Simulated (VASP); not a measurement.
These are PBE GGA, VASP's PBE PAW potentials (set 64) (plane waves; VASP) values and carry that method's errors.

VASP ran on this input.

### KPOINTS
```
Automatic mesh
0
Gamma
14 14 14
0 0 0
```

**POSCAR**
```
TiC
1
    0.0000000000     2.1671076671     2.1671076671
    2.1671076671     0.0000000000     2.1671076671
    2.1671076671     2.1671076671    -0.0000000000
Ti C
1 1
Direct
  0.0000000000   0.0000000000   0.0000000000
  0.4538555460   0.5461444540   0.5461444540
```

**INCAR**
```
SYSTEM = TiC
PREC = Accurate
ENCUT = 600
EDIFF = 1E-7
NELM = 100
ALGO = Normal
LREAL = .FALSE.
LASPH = .TRUE.
ISMEAR = 1
SIGMA = 0.1
GGA = PE
LMAXMIX = 4
LWAVE = .FALSE.
LCHARG = .FALSE.
ISIF = 2
```

POTCAR, in this order: Ti_sv C (PBE.64 set). Program: vasp_std.

The resulting files:

OUTCAR:
```
 ion  position               nearest neighbor table
   1  0.000  0.000  0.000-   2 1.97   2 2.18   2 2.18   2 2.18   2 2.18   2 2.37
   2  0.454  0.546  0.546-   1 1.97   1 2.18   1 2.18   1 2.18   1 2.18   1 2.37
  LATTYP: Found a face centered cubic cell.
 ALAT       =     4.3342153342
 Subroutine PRICEL returns:
 Original cell was already a primitive cell.
 Subroutine GETGRP returns: Found  8 space group operations
The static configuration has the point symmetry C_4v.
The dynamic configuration has the point symmetry C_4v.
 Subroutine INISYM returns: Found  8 space group operations
 Subroutine IBZKPT returns following result:
 Found    244 irreducible k-points:

 Following reciprocal coordinates:
            Coordinates               Weight
  0.000000  0.000000  0.000000      1.000000
  0.071429  0.000000  0.000000      8.000000
  0.142857  0.000000  0.000000      8.000000
  0.214286  0.000000  0.000000      8.000000
  0.285714  0.000000  0.000000      8.000000
  0.357143  0.000000  0.000000      8.000000
  0.428571  0.000000  0.000000      8.000000
  0.500000  0.000000  0.000000      4.000000
  0.071429  0.071429  0.000000      4.000000
  0.000000  0.071429  0.071429      2.000000
  0.142857  0.071429  0.000000     16.000000
  0.000000  0.142857  0.071429      8.000000
  0.214286  0.071429  0.000000     16.000000
  0.000000  0.214286  0.071429      8.000000
  0.285714  0.071429  0.000000     16.000000
  0.000000  0.285714  0.071429      8.000000
  0.357143  0.071429  0.000000     16.000000
  0.000000  0.357143  0.071429      8.000000
  0.428571  0.071429  0.000000     16.000000
  0.000000  0.428571  0.071429      8.000000
  0.500000  0.071429  0.000000     16.000000
  0.000000  0.500000  0.071429      8.000000
 -0.428571  0.071429  0.000000     16.000000
  0.000000 -0.428571  0.071429      8.000000
...
```

### OSZICAR
```
       N       E                     dE             d eps       ncg     rms          rms(c)
DAV:   1     0.128078539260E+03    0.12808E+03   -0.93227E+03  5872   0.177E+03
DAV:   2    -0.130531886079E+02   -0.14113E+03   -0.13448E+03  6024   0.404E+02
DAV:   3    -0.235911176589E+02   -0.10538E+02   -0.10157E+02  7744   0.103E+02
DAV:   4    -0.241326156388E+02   -0.54150E+00   -0.54070E+00  7732   0.223E+01
DAV:   5    -0.241500021338E+02   -0.17386E-01   -0.17385E-01  7964   0.356E+00    0.191E+01
DAV:   6    -0.191232531702E+02    0.50267E+01   -0.31879E+01  7068   0.708E+01    0.701E+00
DAV:   7    -0.185584549641E+02    0.56480E+00   -0.46105E+00  6828   0.281E+01    0.498E+00
DAV:   8    -0.185234382575E+02    0.35017E-01   -0.18006E-01  7044   0.583E+00    0.270E+00
DAV:   9    -0.185296176560E+02   -0.61794E-02   -0.11871E-01  6504   0.422E+00    0.790E-01
DAV:  10    -0.185262791403E+02    0.33385E-02   -0.17861E-02  8264   0.193E+00    0.451E-01
DAV:  11    -0.185254385218E+02    0.84062E-03   -0.42757E-03  6468   0.102E+00    0.109E-01
DAV:  12    -0.185254327453E+02    0.57765E-05   -0.30421E-04  6924   0.242E-01    0.288E-02
DAV:  13    -0.185254158652E+02    0.16880E-04   -0.28035E-05  8476   0.859E-02    0.570E-03
DAV:  14    -0.185254149563E+02    0.90888E-06   -0.10607E-06  7176   0.112E-02    0.195E-03
DAV:  15    -0.185254149226E+02    0.33740E-07   -0.15742E-07  5092   0.537E-03
   1 F= -.18525415E+02 E0= -.18525376E+02  d E =-.117151E-03
```

File OUTCAR:
```
------------------------ aborting loop because EDIFF is reached ----------------------------------------
  FORCE on cell =-STRESS in cart. coord.  units (eV):
  Direction    XX          YY          ZZ          XY          YZ          ZX
  --------------------------------------------------------------------------------------
  Total        1.6665503      0.0669680      0.0669680     -0.0000000      0.0000000     -0.0000000
  in kB      131.1769592      5.2711644      5.2711644     -0.0000000      0.0000000     -0.0000000
  external PRESSURE =      47.2397627 kB  Pullay stress =       0.0000000 kB
  volume of cell :       20.36
      direct lattice vectors                 reciprocal lattice vectors
     0.000000000  2.167107667  2.167107667    -0.230722270  0.230722270  0.230722270
     2.167107667  0.000000000  2.167107667     0.230722270 -0.230722270  0.230722270
     2.167107667  2.167107667  0.000000000     0.230722270  0.230722270 -0.230722270
 POSITION                                       TOTAL-FORCE (eV/Angst)
 -----------------------------------------------------------------------------------
      0.00000      0.00000      0.00000         1.974069      0.000000      0.000000
      2.36711      2.16711      2.16711        -1.974069      0.000000      0.000000
 -----------------------------------------------------------------------------------
    total drift:                                0.000011      0.000000     -0.000000
  FREE ENERGIE OF THE ION-ELECTRON SYSTEM (eV)
  ---------------------------------------------------
  free  energy   TOTEN  =       -18.5254149226 eV

  energy  without entropy=      -18.5252977712  energy(sigma->0) =      -18.52537587
```
(Selected blocks of OUTCAR.)

File OUTCAR:
```
 val. band max:        9.4014779479   @ k =   0.0000   0.4286   0.3571

 cond. band min:       9.4224805942   @ k =   0.1429   0.0714   0.0000


 Fermi energy:         9.4160481783

 k-point     1 :       0.0000    0.0000    0.0000
  band No.  band energies     occupation
      1     -47.1945      2.00000
      2     -23.2299      2.00000
      3     -23.2299      2.00000
      4     -23.2224      2.00000
      5      -2.9608      2.00000
      6       9.2846      2.06872
      7       9.2846      2.06872
      8       9.4968      0.01614
      9      10.0876     -0.00000
     10      11.1067     -0.00000
     11      11.9821      0.00000
     12      11.9821      0.00000

 k-point     2 :       0.0714    0.0000    0.0000
  band No.  band energies     occupation
      1     -47.1909      2.00000
      2     -23.2537      2.00000
      3     -23.2324      2.00000
      4     -23.2266      2.00000
      5      -2.8463      2.00000
      6       8.7201      2.00000
      7       9.1243      2.00029
      8       9.5954     -0.02939
      9      10.1345     -0.00000
     10      10.7527     -0.00000
     11      11.8054      0.00000
     12      12.6574      0.00000

 k-point     3 :       0.1429    0.0000    0.0000
  band No.  band energies     occupation
      1     -47.1809      2.00000
      2     -23.3244      2.00000
      3     -23.2394      2.00000
      4     -23.2338      2.00000
      5      -2.5115      2.00000
      6       7.8670      2.00000
      7       8.6088      2.00000
      8       9.0548      2.00000
      9      10.3919     -0.00000
     10      10.6611     -0.00000
     11      11.8159      0.00000
     12      13.7266      0.00000

 k-point     4 :       0.2143    0.0000    0.0000
  band No.  band energies     occupation
      1     -47.1664      2.00000
      2     -23.4255      2.00000
      3     -23.2494      2.00000
      4     -23.2438      2.00000
      5      -1.9848      2.00000
      6       6.9021      2.00000
...
```

The compound is TiC in the rock salt structure. This cell was strained or had an atom moved on purpose.
